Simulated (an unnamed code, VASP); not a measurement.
# Cross-check of Si27C26 (V_C) between VASP and the unnamed code, part 2 of 2

One calculation is typed for both programs; each brings its own data sets. How far apart do they land? Of the first pair: The structure shown is the start of the unnamed-code relaxation below; VASP solves that cell, so the two are compared at the walk's first step.

VASP 6.6.1 and the unnamed code.

So far: Set-up; the unnamed code: relaxation, r2SCAN; VASP: single point, r2SCAN, start cell, pair 1.

### Step 4. Differences

Known differences besides the potentials themselves: VASP starts from the moments at which the unnamed code ended; VASP keeps PBE cores, the unnamed code makes them for the functional; fixed occupations in the unnamed code, narrow Gaussian smearing in VASP; the cutoff is 500 eV in the unnamed code and 580 eV in VASP (PREC = Accurate, projectors in real space). Total energies have different zeros and are not compared.

Forces on 10 of the 53 atoms, those with the largest forces and the largest differences (eV/Å; atoms numbered as in POSCAR):

| atom | unnamed code x, y, z | VASP x, y, z |
| --- | --- | --- |
| Si11 | 1.175, 1.295, -0.384 | 1.240, 1.354, -0.393 |
| Si15 | -0.611, -1.405, -0.313 | -0.519, -1.314, 0.073 |
| Si17 | -1.294, -0.347, -0.293 | -1.197, -0.002, -0.280 |
| Si23 | -0.219, -1.513, -0.910 | 0.084, -1.438, -1.050 |
| Si25 | 0.245, 0.751, 1.788 | 0.254, 0.770, 1.870 |
| C32 | -0.289, -1.852, 0.097 | -0.301, -1.925, 0.059 |
| C41 | 0.542, 2.013, 0.266 | 0.551, 2.015, 0.223 |
| C47 | 1.958, -0.192, 0.706 | 1.952, -0.198, 0.686 |
| C48 | 0.134, -0.759, -1.632 | 0.242, -0.856, -1.759 |
| C49 | -0.381, 1.931, -0.037 | -0.423, 1.989, 0.015 |

The forces differ by 79 meV/Å r.m.s., which is 9.3 % of the r.m.s. force of 0.849 eV/Å (both taken over all components). Moments aren't recorded for both runs of this pair, so they may hold unlike magnetic states. The cell carries a charge of -2 e against a uniform background, so its pressure also hangs on how the neutralising background is counted, and in a defect's cell a gap may be the spacing between its levels.

### Step 5. The unnamed code: relaxation, r2SCAN

This run makes the geometry at which the two programs are then compared.

The structure compared here is the end of the unnamed-code relaxation.

This is the run of step 2 again, met here at its other cell.

### Step 6. VASP: single point, r2SCAN, relaxed atoms in a fixed cell, pair 2

The same cell, functional and mesh now go to VASP, with its own data sets.

INCAR

```
SYSTEM = Si27C26
PREC = Accurate
ENCUT = 580
EDIFF = 1E-06
NELM = 200
ISMEAR = 0
SIGMA = 0.01
LREAL = Auto
ALGO = Normal
METAGGA = R2SCAN
LASPH = .TRUE.
NELECT = 214
NBANDS = 144
ISPIN = 2
MAGMOM = 0 0 0 0 0.01 0 0 0 0 0.01 0.01 0 0.01 0.07 0.07 0 0.07 0 0 0 0 0 0.07 0 0 0 0 -0 0 -0 0 0.04 0.03 -0 0.03 0 0 0.02 0.05 0.02 0.02 0.05 0.02 0 0 0.03 -0 0.03 0.04 0 -0 0 0
LORBIT = 11
LWAVE = .FALSE.
LCHARG = .FALSE.
ISIF = 2
ISYM = 0
NUPDOWN = 2
GGA_COMPAT = .FALSE.
LMIXTAU = .TRUE.
```

POSCAR

```
Si27C26
1.0
    0.0000000000      6.5348422400      6.5348422400
    6.5348422400      0.0000000000      6.5348422400
    6.5348422400      6.5348422400      0.0000000000
Si C
27 26
Direct
    0.0008604350      0.0002172878      0.0001240300
    0.9998920313      0.9999161774      0.3341527457
    0.0001055353      0.0009662085      0.6664206847
    0.9998858361      0.3342522675      0.9998145493
    0.9995976912      0.3343435656      0.3342504705
    0.0022870516      0.3351751919      0.6642054442
    0.0001034242      0.6665091149      0.0008762045
    0.0022740788      0.6643025176      0.3350819474
    0.9986497525      0.6670874988      0.6670035436
    0.3341093200      0.9999386732      0.9998411684
    0.3339403813      0.0002985878      0.3342286715
    0.3352475213      0.0019066201      0.6652908261
    0.3339323146      0.3343148209      0.0002112480
    0.3556979257      0.3361111101      0.3360461053
    0.3339424137      0.3481195331      0.6485202309
    0.3352485655      0.6653943766      0.0018077919
    0.3339425711      0.6486100184      0.3480367574
    0.3344961843      0.6667854841      0.6666827296
    0.6664182585      0.0002340716      0.0001469320
    0.6669944909      0.9983770319      0.3347548046
    0.6649986293      0.0017735035      0.6654680491
    0.6670044173      0.3348444976      0.9982885552
    0.6457820138      0.3330082718      0.3329190161
    0.6650574659      0.3350177008      0.6641730706
    0.6650064563      0.6655559593      0.0016818581
    0.6650522247      0.6642718079      0.3349181999
    0.6668291422      0.6665586035      0.6664602592
    0.0837709786      0.0837211597      0.0836289726
    0.0835981766      0.0840492559      0.4166612379
    0.0840718939      0.0839905002      0.7498216862
    0.0835959123      0.4167537555      0.0839523146
    0.0884626150      0.4158927411      0.4157966579
    0.0802582074      0.4183140044      0.7521385472
    0.0840729174      0.7499161867      0.0838960575
    0.0802571034      0.7522329151      0.4182235613
    0.0830782006      0.7506089875      0.7505110675
    0.4165790698      0.0838699840      0.0837809990
    0.4185483172      0.0808752110      0.4170666106
    0.4160161592      0.0863708063      0.7492565177
    0.4185462509      0.4171523577      0.0807912082
    0.4160789237      0.4177797826      0.7517738404
    0.4160163943      0.7493506477      0.0862826597
    0.4160797904      0.7518678811      0.4176835197
    0.4166003165      0.7510793111      0.7509775963
    0.7505983488      0.0833155975      0.0832255412
    0.7525305579      0.0795244837      0.4170509225
    0.7497320773      0.0838696135      0.7497973623
    0.7525428735      0.4171402925      0.0794286305
    0.7471734655      0.4152934647      0.4151994311
    0.7512858704      0.4163912544      0.7476539209
    0.7497334612      0.7498947034      0.0837733182
    0.7512818631      0.7477436036      0.4162981112
    0.7482570220      0.7511483365      0.7510601114
```

KPOINTS

```
Points of the shifted mesh
8
Reciprocal
 0.2500000000  0.2500000000  0.2500000000 1
 0.2500000000  0.2500000000  0.7500000000 1
 0.2500000000  0.7500000000  0.2500000000 1
 0.2500000000  0.7500000000  0.7500000000 1
 0.7500000000  0.2500000000  0.2500000000 1
 0.7500000000  0.2500000000  0.7500000000 1
 0.7500000000  0.7500000000  0.2500000000 1
 0.7500000000  0.7500000000  0.7500000000 1
```

The projector-augmented-wave data sets are Si and C (PBE family, release 64).

On the command line:

```
$ export OMP_NUM_THREADS=3
$ mpirun -np 1 vasp_std
```

Numbers of over 12 decimals in the logs are rounded to 6 here.

What it wrote:

```text
[banner, memory and clock lines left out]
running    1 mpi-ranks, on    1 nodes
[...]
Offloading initialized ...    1 GPUs detected
[...]
[... a notice as in an earlier step ...]

 LDA part: xc-table for (None), standard interpolation
 POSCAR, INCAR and KPOINTS ok, starting setup
[...]
entering main loop
       N       E                     dE             d eps       ncg     rms          rms(c)
DAV:   1     0.625556326816E+03    0.62556E+03   -0.10755E+05  4608   0.151E+03
DAV:   2    -0.485052650618E+03   -0.11106E+04   -0.10533E+04  5640   0.254E+02
DAV:   3    -0.564493579199E+03   -0.79441E+02   -0.78508E+02  5480   0.632E+01
DAV:   4    -0.566362685826E+03   -0.18691E+01   -0.18580E+01  5608   0.105E+01
DAV:   5    -0.566409564291E+03   -0.46878E-01   -0.46818E-01  5560   0.161E+00BRMIX: very serious problems
 the old and the new charge density differ
 old charge density:   212.00000 new  214.00000
    0.467E+01
DAV:   6    -0.485501341250E+03    0.80908E+02   -0.12784E+02  5312   0.222E+01    0.262E+01
DAV:   7    -0.486524019068E+03   -0.10227E+01   -0.16914E+01  5680   0.839E+00    0.120E+01
DAV:   8    -0.486796118887E+03   -0.27210E+00   -0.72664E-01  5248   0.230E+00    0.288E+00
DAV:   9    -0.486826062869E+03   -0.29944E-01   -0.91141E-02  5312   0.839E-01    0.844E-01
[...]
DAV:  14    -0.486831267024E+03   -0.11532E-04   -0.63626E-05  5312   0.204E-02    0.141E-02
DAV:  15    -0.486831268943E+03   -0.19196E-05   -0.63468E-06  5296   0.724E-03    0.718E-03
DAV:  16    -0.486831269158E+03   -0.21490E-06   -0.13373E-06  3072   0.339E-03
   1 F= -.48683127E+03 E0= -.48683127E+03  d E =-.200323E-14  mag=     2.0000
```

From OUTCAR (step 6):

```text
  FREE ENERGIE OF THE ION-ELECTRON SYSTEM (eV)
  ---------------------------------------------------
  free  energy   TOTEN  =      -486.8312691581 eV

  energy  without entropy=     -486.8312691581  energy(sigma->0) =     -486.83126916

 magnetization (x)
# of ion       s       p       d       tot
------------------------------------------
    1        0.000   0.000   0.000   0.000
    2        0.001   0.004   0.000   0.005
    3        0.000   0.001   0.000   0.001
    4        0.001   0.004   0.000   0.005
    5        0.005   0.014   0.000   0.019
    6        0.001  -0.000   0.000   0.001
    7        0.000   0.001   0.000   0.001
    8        0.001  -0.000   0.000   0.001
    9       -0.000   0.000   0.000  -0.000
   10        0.004   0.012   0.000   0.016
   11        0.002   0.005   0.000   0.007
   12        0.001  -0.000   0.000   0.001
   13        0.002   0.005   0.000   0.007
[...]
--------------------------------------------------
tot          0.247   0.613   0.000   0.860
```

The run ends at a pressure of 5.62 GPa, with forces up to 0.019 eV/Å.

### Step 7. Differences

What differs besides the data sets and the points named for the pairs above, as far as they apply: site moments are counted in spheres of each program's own size. Total energies have different zeros and are not compared.

Both answers:

| quantity | unnamed code | VASP | difference |
| --- | --- | --- | --- |
| total moment, fixed by the input (μB) | 2.00 | 2.00 | 0.00 |
| moment on Si15 (μB) | 0.07 | 0.12 | -0.04 |
| moment on Si17 (μB) | 0.07 | 0.12 | -0.04 |
| moment on Si23 (μB) | 0.07 | 0.11 | -0.04 |
| moment on Si14 (μB) | 0.07 | 0.11 | -0.04 |
| moment on C42 (μB) | 0.05 | 0.05 | 0.00 |
| moment on C39 (μB) | 0.05 | 0.05 | 0.00 |

The largest component of a force difference here is 5 meV/Å. The cell carries a charge of -2 e against a uniform background, so its pressure also hangs on how the neutralising background is counted, and in a defect's cell a gap may be the spacing between its levels.

### Step 8. Outcome

| Item | Value |
| --- | --- |
| r.m.s. force difference (single point, r2SCAN, start cell, pair 1) | 9.3 % of the r.m.s. force |
| difference in moment on Si15 (single point, r2SCAN, relaxed atoms in a fixed cell, pair 2) | -0.042 μB |

The r.m.s. force difference is 9.3 % of the r.m.s. force (single point, r2SCAN, start cell, pair 1), beyond the 3 % picked in this series as the mark of a large difference. What causes the difference of the single point, r2SCAN, start cell, pair 1 pair stays open here. Such differences can come from data sets, numerical settings and the points named under the comparisons, not from the functional's error against experiment.

[Lines on the potential files, build, host, timing and source positions are cut from VASP's logs without a mark.]

[Logs are printed without paths, hosts, clocks, repeated set-up lines and the standing remarks that a program may print on its own settings, such as how far it seeks lower states.]

[Hosts, paths, dates, database ids (printed as entryN), source tags and the programs' standing remarks are cut or masked in the printed files.]

[VASP runs that did not converge can be left out without a line of their own.]
